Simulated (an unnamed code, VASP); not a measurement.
**Si2WN4 (WSi2N4 bilayer, AB) in two plane-wave programs**

Wanted: the spread between two codes on one cell, functional and k mesh. The cell is taken from a series of runs on this material, whose earlier steps may have relaxed, scaled, displaced or heated it; both programs get it as it stands.

Method: plane waves, with VASP 6.6.1 beside it; PBE with D3(BJ), in the unnamed code.

## Step 1: Starting point

The cell holds 14 atoms: 8 N, 4 Si and 2 W. Its edges and angles: a = 2.889 Å, b = 2.889 Å, c = 35.047 Å, α = 90.0°, β = 90.0°, γ = 120.0°. Vacuum lies along c.

As a file:

```
N Si W
1.0
     2.88945    0.00000    0.00000
    -1.44473    2.50234    0.00000
     0.00000    0.00000   35.04666
N Si W
8 4 2
Direct
  0.00000 0.00000 0.25680
  0.33333 0.66667 0.32170
  0.33333 0.66667 0.39381
  0.00000 0.00000 0.45853
  0.33333 0.66667 0.54144
  0.66667 0.33333 0.60619
  0.66667 0.33333 0.67830
  0.33333 0.66667 0.74320
  0.33333 0.66667 0.27173
  0.33333 0.66667 0.44376
  0.66667 0.33333 0.55625
  0.66667 0.33333 0.72827
  0.00000 0.00000 0.35776
  0.33333 0.66667 0.64224
```

## Step 2: VASP: single point, PBE with D3(BJ)

A single point takes one fixed geometry, so differences don't come from the geometry; what else differs is listed under the comparison.

Lines of VASP's logs that name or quote its potential files are left out.

Contents of INCAR:

```
SYSTEM = Si2WN4
PREC = Accurate
ENCUT = 520
EDIFF = 1E-06
NELM = 120
ISMEAR = -1
SIGMA = 0.02585
LREAL = .FALSE.
ALGO = Normal
GGA = PE
IVDW = 12
NBANDS = 48
LASPH = .TRUE.
LORBIT = 11
LWAVE = .FALSE.
LCHARG = .FALSE.
ISIF = 2
LDIPOL = .TRUE.
IDIPOL = 3
DIPOL = 0.5 0.5 0.5
LVHAR = .TRUE.
GGA_COMPAT = .FALSE.
EFERMI = MIDGAP
NELMDL = -8
KPAR = 4
```

Contents of POSCAR:

```
Si2WN4
1.0
    2.8894549143      0.0000000000      0.0000000000
   -1.4447274572      2.5023413589      0.0000000000
    0.0000000000      0.0000000000     35.0466550802
N Si W
8 4 2
Direct
    0.0000000000      0.0000000000      0.2568005414
    0.3333333333      0.6666666667      0.3217033145
    0.3333333333      0.6666666667      0.3938086570
    0.0000000000      0.0000000000      0.4585278694
    0.3333333333      0.6666666667      0.5414418799
    0.6666666667      0.3333333333      0.6061944167
    0.6666666667      0.3333333333      0.6782967035
    0.3333333333      0.6666666667      0.7431994586
    0.3333333333      0.6666666667      0.2717261916
    0.3333333333      0.6666666667      0.4437579445
    0.6666666667      0.3333333333      0.5562486116
    0.6666666667      0.3333333333      0.7282737945
    0.0000000000      0.0000000000      0.3577619956
    0.3333333333      0.6666666667      0.6422368714
```

Contents of KPOINTS:

```
Automatic mesh
0
Gamma
18 18 1
0 0 0
```

PAW data sets: N, Si and W (PBE family, release 64).

Run with:

```bash
> mpirun -np 4 vasp_std
```

Numbers of over 12 decimals in the logs are rounded to 6 here.

Output:

```text
[banner, memory and clock lines left out]
running    4 mpi-ranks, on    1 nodes
 distrk:  each k-point on    1 cores,    4 groups
 distr:  one band on    1 cores,    1 groups

 POSCAR found type information on POSCAR N SiW
 POSCAR found :  3 types and      14 ions
 LDA part: xc-table for (Slater+PW92), standard interpolation
 POSCAR, INCAR and KPOINTS ok, starting setup
 FFT: planning ... GRIDC
 FFT: planning ... GRID_SOFT
 FFT: planning ... GRID
 WAVECAR not read
 entering main loop
       N       E                     dE             d eps       ncg     rms          rms(c)
DAV:   1     0.469061631754E+03    0.46906E+03   -0.31370E+04  3568   0.123E+03
DAV:   2    -0.903600936236E+02   -0.55942E+03   -0.53696E+03  4832   0.309E+02
DAV:   3    -0.144397766997E+03   -0.54038E+02   -0.53430E+02  4368   0.975E+01
DAV:   4    -0.146062006209E+03   -0.16642E+01   -0.16570E+01  4680   0.191E+01
DAV:   5    -0.146119615381E+03   -0.57609E-01   -0.57546E-01  4520   0.324E+00
DAV:   6    -0.146122415948E+03   -0.28006E-02   -0.27997E-02  4920   0.709E-01
DAV:   7    -0.146122510919E+03   -0.94971E-04   -0.94955E-04  4616   0.122E-01
DAV:   8    -0.146122514920E+03   -0.40015E-05   -0.40010E-05  4576   0.243E-02    0.583E+01
DAV:   9    -0.127768570816E+03    0.18354E+02   -0.74078E+01  4544   0.360E+01    0.187E+01
DAV:  10    -0.127503788707E+03    0.26478E+00   -0.65017E+00  4840   0.128E+01    0.168E+01
DAV:  11    -0.127251721698E+03    0.25207E+00   -0.42813E-01  4728   0.441E+00    0.307E+00
DAV:  12    -0.127250511427E+03    0.12103E-02   -0.21129E-01  4488   0.211E+00    0.136E+00
DAV:  13    -0.127249534327E+03    0.97710E-03   -0.12350E-02  4520   0.640E-01    0.125E+00
DAV:  14    -0.127248318301E+03    0.12160E-02   -0.43395E-03  4504   0.300E-01    0.486E-01
[...]
DAV:  25    -0.127248222550E+03   -0.10885E-04   -0.48478E-07  3000   0.402E-03    0.105E-03
DAV:  26    -0.127248229402E+03   -0.68524E-05   -0.52307E-07  2976   0.314E-03    0.165E-03
DAV:  27    -0.127248235696E+03   -0.62938E-05   -0.34563E-07  2896   0.296E-03    0.144E-03
DAV:  28    -0.127248238440E+03   -0.27443E-05   -0.11397E-07  2840   0.121E-03    0.871E-04
DAV:  29    -0.127248239991E+03   -0.15505E-05   -0.63309E-08  2800   0.133E-03    0.436E-04
DAV:  30    -0.127248241650E+03   -0.16595E-05   -0.62521E-08  2800   0.947E-04    0.512E-04
DAV:  31    -0.127248242810E+03   -0.11594E-05   -0.36582E-08  2720   0.951E-04    0.489E-04
DAV:  32    -0.127248243216E+03   -0.40590E-06   -0.15711E-08  2648   0.458E-04
   1 F= -.13120463E+03 E0= -.13120463E+03  d E =-.357988E-20
```

Hardware: 4 MPI ranks of Intel Xeon 6975P-C (Granite Rapids), shared host.

OUTCAR, selected parts (step 2):

```text
ion  position               nearest neighbor table
   1  0.000  0.000  0.257-   9 1.75   9 1.75   9 1.75
   2  0.333  0.667  0.322-   9 1.75  13 2.09  13 2.09  13 2.09
   3  0.333  0.667  0.394-  10 1.75  13 2.09  13 2.09  13 2.09
   4  0.000  0.000  0.459-  10 1.75  10 1.75  10 1.75
   5  0.333  0.667  0.541-  11 1.75  11 1.75  11 1.75
   6  0.667  0.333  0.606-  11 1.75  14 2.09  14 2.09  14 2.09
   7  0.667  0.333  0.678-  12 1.75  14 2.09  14 2.09  14 2.09
   8  0.333  0.667  0.743-  12 1.75  12 1.75  12 1.75
   9  0.333  0.667  0.272-   1 1.75   1 1.75   1 1.75   2 1.75
  10  0.333  0.667  0.444-   4 1.75   4 1.75   4 1.75   3 1.75
  11  0.667  0.333  0.556-   5 1.75   5 1.75   5 1.75   6 1.75
  12  0.667  0.333  0.728-   8 1.75   8 1.75   8 1.75   7 1.75
  13  0.000  0.000  0.358-   3 2.09   3 2.09   3 2.09   2 2.09   2 2.09   2 2.09
  14  0.333  0.667  0.642-   6 2.09   6 2.09   6 2.09   7 2.09   7 2.09   7 2.09

  LATTYP: Found a hexagonal cell.
 ALAT       =     2.8894549143
 C/A-ratio  =    12.1291579622

 Subroutine GETGRP returns: Found  6 space group operations
 (whereof  6 operations were pure point group operations)

The static configuration has the point symmetry C_3v.

 Found     37 irreducible k-points:

   k-points           NKPTS =     37   k-points in BZ     NKDIM =     37   number of bands    NBANDS=     48

   dimension x,y,z NGX =    24 NGY =   24 NGZ =  270
   dimension x,y,z NGXF=    48 NGYF=   48 NGZF=  540

   ENCUT  =  520.0 eV  38.22 Ry    6.18 a.u.   5.37  5.37 65.16*2*pi/ulx,y,z

   NELECT =      68.0000    total number of electrons

 k-points in reciprocal lattice and weights: Automatic mesh
   0.00000000  0.00000000  0.00000000       0.003
   0.05555556 -0.00000000  0.00000000       0.019
   0.11111111 -0.00000000  0.00000000       0.019
   0.16666667  0.00000000  0.00000000       0.019
   0.22222222  0.00000000  0.00000000       0.019
   0.27777778  0.00000000  0.00000000       0.019
   0.33333333  0.00000000  0.00000000       0.019
   0.38888889 -0.00000000  0.00000000       0.019
   0.44444444  0.00000000  0.00000000       0.019
[...]
0.33333333  0.27777778  0.00000000       0.037
   0.33333333  0.33333333  0.00000000       0.006

 dipolmoment           0.000000      0.000000     -0.006070 electrons x Angstroem

 average (electrostatic) potential at core
       1 -66.6721       2 -66.4712       3 -66.4712       4 -66.7025       5 -66.8426
       6 -66.6235       7 -66.6232       8 -66.8240       9 -88.0336      10 -88.0673
      11 -88.2033      12 -88.1855      13 -43.6911      14 -43.8432

 E-fermi :   3.2978

 k-point     1 :       0.0000    0.0000    0.0000
  band No.  band energies     occupation
    ...
     30      -0.2928      2.00000
     31      -0.2928      2.00000
     32      -0.1018      2.00000
     33       1.9986      2.00000
     34       2.1747      2.00000
     35       5.1209      0.00000
     36       5.1209      0.00000
     37       5.2721      0.00000
     38       5.2721      0.00000
     39       5.7615      0.00000
    ...

 k-point     2 :       0.0556   -0.0000    0.0000
  band No.  band energies     occupation
    ...
     30      -0.3624      2.00000
     31      -0.2902      2.00000
     32      -0.0373      2.00000
     33       1.9688      2.00000
     34       2.1359      2.00000
     35       5.0002      0.00000
     36       5.1193      0.00000
     37       5.1546      0.00000
     38       5.2706      0.00000
     39       5.6409      0.00000
    ...

 k-point     3 :       0.1111   -0.0000    0.0000
  band No.  band energies     occupation
    ...
     30      -0.5519      2.00000
     31      -0.2621      2.00000
     32      -0.0105      2.00000
     33       1.8169      2.00000
     34       1.9713      2.00000
     35       4.8561      0.00000
     36       5.0254      0.00000
     37       5.1203      0.00000
     38       5.2717      0.00000
     39       5.5331      0.00000
    ...

 Edisp (eV)   -3.95639

  Total      -0.23666    -0.23666     0.03199     0.00000     0.00000     0.00000
  in kB      -1.49633    -1.49633     0.20225     0.00000     0.00000     0.00000
  external pressure =       -0.93 kB  Pullay stress =        0.00 kB

  energy-cutoff  :      520.00
  volume of cell :      253.40
      direct lattice vectors                 reciprocal lattice vectors
     2.889454914  0.000000000  0.000000000     0.346086037  0.199812867  0.000000000
    -1.444727457  2.502341359  0.000000000     0.000000000  0.399625733  0.000000000
     0.000000000  0.000000000 35.046655080     0.000000000  0.000000000  0.028533393

 POSITION                                       TOTAL-FORCE (eV/Angst)
 -----------------------------------------------------------------------------------
      0.00000      0.00000      9.00000         0.000000      0.000000      0.020913
     -0.00000      1.66823     11.27463         0.000000     -0.000000     -0.067642
     -0.00000      1.66823     13.80168        -0.000000      0.000000      0.067210
      0.00000      0.00000     16.06987         0.000000     -0.000000     -0.021116
     -0.00000      1.66823     18.97573        -0.000000     -0.000000      0.021002
      1.44473      0.83411     21.24509        -0.000000      0.000000     -0.067508
      1.44473      0.83411     23.77203        -0.000000      0.000000      0.067589
     -0.00000      1.66823     26.04666        -0.000000     -0.000000     -0.020933
     -0.00000      1.66823      9.52309        -0.000000     -0.000000     -0.010783
     -0.00000      1.66823     15.55223         0.000000      0.000000      0.009985
      1.44473      0.83411     19.49465         0.000000     -0.000000     -0.009703
      1.44473      0.83411     25.52356         0.000000     -0.000000      0.010740
      0.00000      0.00000     12.53836         0.000000     -0.000000     -0.000113
     -0.00000      1.66823     22.50825         0.000000     -0.000000      0.000359
 -----------------------------------------------------------------------------------
    total drift:                                0.000000     -0.000000      0.000161

  FREE ENERGIE OF THE ION-ELECTRON SYSTEM (eV)
  ---------------------------------------------------
  free  energy   TOTEN  =      -131.2046285399 eV

  energy  without entropy=     -131.2046285399  energy(sigma->0) =     -131.20462854

 vacuum level on the upper side and lower side of the slab         7.373         7.525

 total charge
# of ion       s       p       d       tot
------------------------------------------
    1        1.228   2.681   0.000   3.910
    2        1.236   2.591   0.000   3.827
    3        1.236   2.592   0.000   3.828
    4        1.229   2.687   0.000   3.916
    5        1.229   2.685   0.000   3.914
    6        1.236   2.592   0.000   3.829
    7        1.236   2.591   0.000   3.827
    8        1.228   2.681   0.000   3.910
    9        0.680   0.973   0.000   1.653
   10        0.680   0.974   0.000   1.655
   11        0.680   0.975   0.000   1.655
   12        0.680   0.973   0.000   1.653
   13        0.610   0.904   4.370   5.884
   14        0.610   0.904   4.370   5.884
--------------------------------------------------
tot         13.801  26.804   8.740  49.345

[... 3 further parts left out ...]
```

This run has no spin polarisation, so a moment on W, if there is one, isn't seen.

(Part 1 of 2 ends here.)

[Lines on the potential files, build, host, timing and source positions are cut from VASP's logs without a mark.]

[Logs are printed without paths, hosts, clocks, repeated set-up lines and the standing remarks that a program may print on its own settings, such as how far it seeks lower states.]

[Hosts, paths, dates, database ids (printed as entryN), source tags and the programs' standing remarks are cut or masked in the printed files.]

[VASP runs that did not converge can be left out without a line of their own.]
